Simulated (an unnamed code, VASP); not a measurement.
**Cross-check of ZrGa2SeS4 (1T-ZrSSe under alpha-Ga2S3 ferroelectric layer, AA') between VASP and the unnamed code**

One calculation is typed for both programs; each brings its own data sets. How far apart do they land? The cell is taken from a series of runs on this material, whose earlier steps may have relaxed, scaled, displaced or heated it; both programs get it as it stands.

Main program and level: unnamed code; plane waves, with VASP 6.6.1 beside it; PBE with D3(BJ).

## (1) Set-up

The cell holds 8 atoms: 1 Se, 1 Zr, 4 S and 2 Ga. Cell: a = 3.639 Å, b = 3.639 Å, c = 30.518 Å, α = 90.0°, β = 90.0°, γ = 120.0°. Vacuum lies along c.

Structure file:

```xyz
8
Lattice="3.6389 0.0000 0.0000 -1.8194 3.1514 0.0000 0.0000 0.0000 30.5180" Properties=species:S:1:pos:R:3
Se    1.8194    1.0505    9.0000
Zr   -1.8194    3.1514   10.6732
S     0.0000    2.1009   12.1020
S     0.0000    2.1009   15.6117
S    -1.8194    3.1514   18.8563
S     0.0000    2.1009   21.5180
Ga   -1.8194    3.1514   16.6517
Ga    1.8194    1.0505   20.3833
```

## (2) VASP: single point, PBE with D3(BJ)

With cell and atoms fixed, the geometry can't cause a difference; cores, projectors, grids and the points listed under the comparison can.

Lines of VASP's logs that name or quote its potential files are left out.

INCAR reads:

```
SYSTEM = ZrGa2SeS4
PREC = Accurate
ENCUT = 400
EDIFF = 1E-06
NELM = 120
ISMEAR = -1
SIGMA = 0.02585
LREAL = .FALSE.
ALGO = Normal
GGA = PE
IVDW = 12
NBANDS = 42
LASPH = .TRUE.
LORBIT = 11
LWAVE = .FALSE.
LCHARG = .FALSE.
ISIF = 2
LDIPOL = .TRUE.
IDIPOL = 3
DIPOL = 0.5 0.5 0.515
LVHAR = .TRUE.
GGA_COMPAT = .FALSE.
EFERMI = MIDGAP
NELMDL = -8
KPAR = 2
```

POSCAR reads:

```
ZrGa2SeS4
1.0
    3.6388866366      0.0000000000      0.0000000000
   -1.8194433183      3.1513682688      0.0000000000
    0.0000000000      0.0000000000     30.5180189978
Se Zr S Ga
1 1 4 2
Direct
    0.6666666667      0.3333333333      0.2949077396
    0.0000000000      1.0000000000      0.3497346624
    0.3333333334      0.6666666666      0.3965541731
    0.3333333334      0.6666666666      0.5115560131
    0.0000000000      1.0000000000      0.6178752775
    0.3333333334      0.6666666666      0.7050922604
    0.0000000000      1.0000000000      0.5456362208
    0.6666666667      0.3333333333      0.6679103350
```

KPOINTS reads:

```
Automatic mesh
0
Gamma
18 18 1
0 0 0
```

PAW data sets: Se, Zr_sv, S and Ga_d (PBE family, release 64).

On the command line:

```
$ mpirun -np 2 vasp_std
```

Numbers of over 12 decimals in the logs are rounded to 6 here.

The program printed:

```text
[banner, memory and clock lines left out]
running    2 mpi-ranks, on    1 nodes
 distrk:  each k-point on    1 cores,    2 groups
 distr:  one band on    1 cores,    1 groups

 POSCAR found type information on POSCAR SeZrS Ga
 POSCAR found :  4 types and       8 ions
 LDA part: xc-table for (Slater+PW92), standard interpolation
 POSCAR, INCAR and KPOINTS ok, starting setup
 FFT: planning ... GRIDC
 FFT: planning ... GRID_SOFT
 FFT: planning ... GRID
 WAVECAR not read
 entering main loop
       N       E                     dE             d eps       ncg     rms          rms(c)
DAV:   1     0.609154429224E+03    0.60915E+03   -0.26468E+04  3348   0.134E+03
DAV:   2     0.443931436569E+02   -0.56476E+03   -0.54717E+03  3846   0.359E+02
DAV:   3    -0.371264800359E+02   -0.81520E+02   -0.80052E+02  4150   0.138E+02
DAV:   4    -0.438717201092E+02   -0.67452E+01   -0.67122E+01  5344   0.369E+01
DAV:   5    -0.442438141308E+02   -0.37209E+00   -0.37186E+00  5128   0.557E+00
DAV:   6    -0.442592086824E+02   -0.15395E-01   -0.15392E-01  4822   0.115E+00
DAV:   7    -0.442597317461E+02   -0.52306E-03   -0.52302E-03  5056   0.216E-01
DAV:   8    -0.442597568465E+02   -0.25100E-04   -0.25099E-04  5172   0.437E-02    0.185E+01
DAV:   9    -0.416463921725E+02    0.26134E+01   -0.70092E+00  3510   0.268E+01    0.103E+01
DAV:  10    -0.415896113622E+02    0.56781E-01   -0.25469E+00  4948   0.755E+00    0.384E+00
DAV:  11    -0.415958751360E+02   -0.62638E-02   -0.38037E-01  4334   0.553E+00    0.176E+00
DAV:  12    -0.415821521786E+02    0.13723E-01   -0.14051E-01  3854   0.328E+00    0.640E-01
DAV:  13    -0.415837767572E+02   -0.16246E-02   -0.35580E-02  3958   0.117E+00    0.412E-01
DAV:  14    -0.415836112136E+02    0.16554E-03   -0.62085E-03  4038   0.431E-01    0.201E-01
[...]
DAV:  24    -0.415837882123E+02   -0.19320E-04   -0.77078E-07  2458   0.442E-03    0.152E-03
DAV:  25    -0.415838023064E+02   -0.14094E-04   -0.10087E-06  2554   0.483E-03    0.162E-03
DAV:  26    -0.415838039231E+02   -0.16167E-05   -0.29028E-07  2184   0.230E-03    0.101E-03
DAV:  27    -0.415838051130E+02   -0.11898E-05   -0.69039E-08  2098   0.139E-03    0.847E-04
DAV:  28    -0.415838086683E+02   -0.35554E-05   -0.11928E-07  2236   0.132E-03    0.341E-04
DAV:  29    -0.415838098510E+02   -0.11827E-05   -0.48455E-08  2058   0.841E-04    0.203E-04
DAV:  30    -0.415838113557E+02   -0.15046E-05   -0.50101E-08  2098   0.673E-04    0.233E-04
DAV:  31    -0.415838119594E+02   -0.60375E-06   -0.23005E-08  2022   0.491E-04
   1 F= -.43775535E+02 E0= -.43775524E+02  d E =-.212498E-04
```

Parts of OUTCAR (step 2):

```text
ion  position               nearest neighbor table
   1  0.667  0.333  0.295-   2 2.69   2 2.69   2 2.69
   2  0.000  0.000  0.350-   3 2.54   3 2.54   3 2.54   1 2.69   1 2.69   1 2.69
   3  0.333  0.667  0.397-   2 2.54   2 2.54   2 2.54
   4  0.333  0.667  0.512-   7 2.34   7 2.34   7 2.34
   5  0.000  0.000  0.618-   7 2.20   8 2.60   8 2.60   8 2.60
   6  0.333  0.667  0.705-   8 2.39   8 2.39   8 2.39
   7  0.000  0.000  0.546-   5 2.20   4 2.34   4 2.34   4 2.34
   8  0.667  0.333  0.668-   6 2.39   6 2.39   6 2.39   5 2.60   5 2.60   5 2.60

  LATTYP: Found a hexagonal cell.
 ALAT       =     3.6388866366
 C/A-ratio  =     8.3866363659

 Subroutine GETGRP returns: Found  6 space group operations
 (whereof  6 operations were pure point group operations)

The static configuration has the point symmetry C_3v.

 Found     37 irreducible k-points:

   k-points           NKPTS =     37   k-points in BZ     NKDIM =     37   number of bands    NBANDS=     42

   dimension x,y,z NGX =    24 NGY =   24 NGZ =  200
   dimension x,y,z NGXF=    48 NGYF=   48 NGZF=  400

   ENCUT  =  400.0 eV  29.40 Ry    5.42 a.u.   5.93  5.93 49.77*2*pi/ulx,y,z

   NELECT =      68.0000    total number of electrons

 k-points in reciprocal lattice and weights: Automatic mesh
   0.00000000  0.00000000  0.00000000       0.003
   0.05555556 -0.00000000  0.00000000       0.019
   0.11111111 -0.00000000  0.00000000       0.019
   0.16666667  0.00000000  0.00000000       0.019
   0.22222222 -0.00000000  0.00000000       0.019
   0.27777778 -0.00000000  0.00000000       0.019
   0.33333333  0.00000000  0.00000000       0.019
   0.38888889  0.00000000  0.00000000       0.019
   0.44444444 -0.00000000  0.00000000       0.019
[...]
0.33333333  0.27777778  0.00000000       0.037
   0.33333333  0.33333333  0.00000000       0.006

 dipolmoment           0.000000      0.000000      0.079160 electrons x Angstroem

 average (electrostatic) potential at core
       1 -58.5592       2 -85.3147       3 -92.1783       4 -92.7476       5 -91.6313
       6 -91.2779       7 -71.5410       8 -70.6216

 E-fermi :  -0.8587

 k-point     1 :       0.0000    0.0000    0.0000
  band No.  band energies     occupation
    ...
     30      -1.3659      2.00000
     31      -1.2668      2.00000
     32      -1.2668      2.00000
     33      -1.0939      1.99978
     34      -1.0939      1.99978
     35       0.1093      0.00000
     36       0.1093      0.00000
     37       0.5603      0.00000
     38       0.8509      0.00000
     39       1.9337      0.00000
    ...

 k-point     2 :       0.0556   -0.0000    0.0000
  band No.  band energies     occupation
    ...
     30      -1.5429      2.00000
     31      -1.3836      2.00000
     32      -1.3001      2.00000
     33      -1.2237      2.00000
     34      -1.1524      1.99998
     35       0.1638      0.00000
     36       0.2554      0.00000
     37       0.6949      0.00000
     38       0.9819      0.00000
     39       2.0929      0.00000
    ...

 k-point     3 :       0.1111   -0.0000    0.0000
  band No.  band energies     occupation
    ...
     30      -1.8607      2.00000
     31      -1.8038      2.00000
     32      -1.5394      2.00000
     33      -1.4874      2.00000
     34      -1.0692      1.99942
     35       0.1499      0.00000
     36       0.5661      0.00000
     37       0.9437      0.00000
     38       1.3221      0.00000
     39       2.3657      0.00000
    ...

 Edisp (eV)   -2.19172

  Total      -0.11386    -0.11386    -0.15121     0.00000     0.00000     0.00000
  in kB      -0.52128    -0.52128    -0.69227     0.00000     0.00000     0.00000
  external pressure =       -0.58 kB  Pullay stress =        0.00 kB

  energy-cutoff  :      400.00
  volume of cell :      349.96
      direct lattice vectors                 reciprocal lattice vectors
     3.638886637  0.000000000  0.000000000     0.274809330  0.158661241  0.000000000
    -1.819443318  3.151368269  0.000000000     0.000000000  0.317322482  0.000000000
     0.000000000  0.000000000 30.518018998     0.000000000  0.000000000  0.032767527

 POSITION                                       TOTAL-FORCE (eV/Angst)
 -----------------------------------------------------------------------------------
      1.81944      1.05046      9.00000         0.000000     -0.000000     -0.020995
      0.00000      0.00000     10.67321         0.000000     -0.000000      0.011212
      0.00000      2.10091     12.10205         0.000000     -0.000000      0.009223
      0.00000      2.10091     15.61168        -0.000000      0.000000     -0.012931
      0.00000      0.00000     18.85633         0.000000      0.000000     -0.040999
      0.00000      2.10091     21.51802         0.000000     -0.000000     -0.003098
      0.00000      0.00000     16.65174        -0.000000     -0.000000      0.039306
      1.81944      1.05046     20.38330        -0.000000     -0.000000      0.018283
 -----------------------------------------------------------------------------------
    total drift:                               -0.000002     -0.000000      0.001518

  FREE ENERGIE OF THE ION-ELECTRON SYSTEM (eV)
  ---------------------------------------------------
  free  energy   TOTEN  =       -43.7755347848 eV

  energy  without entropy=      -43.7755135349  energy(sigma->0) =      -43.77552416

 vacuum level on the upper side and lower side of the slab         5.797         4.549

 total charge
# of ion       s       p       d       tot
------------------------------------------
    1        1.467   2.396   0.030   3.892
    2        2.174   6.021   1.487   9.682
    3        1.346   2.422   0.000   3.768
    4        1.346   2.377   0.000   3.723
    5        1.346   2.394   0.000   3.739
    6        1.352   2.355   0.000   3.707
    7        0.833   0.768  10.055  11.655
    8        0.777   0.657  10.058  11.492
--------------------------------------------------
tot         10.640  19.389  21.629  51.659

[... 3 further parts left out ...]
```

(Continued in part 2 of 2.)

[Lines on the potential files, build, host, timing and source positions are cut from VASP's logs without a mark.]

[Logs are printed without paths, hosts, clocks, repeated set-up lines and the standing remarks that a program may print on its own settings, such as how far it seeks lower states.]

[Hosts, paths, dates, database ids (printed as entryN), source tags and the programs' standing remarks are cut or masked in the printed files.]

[VASP runs that did not converge can be left out without a line of their own.]
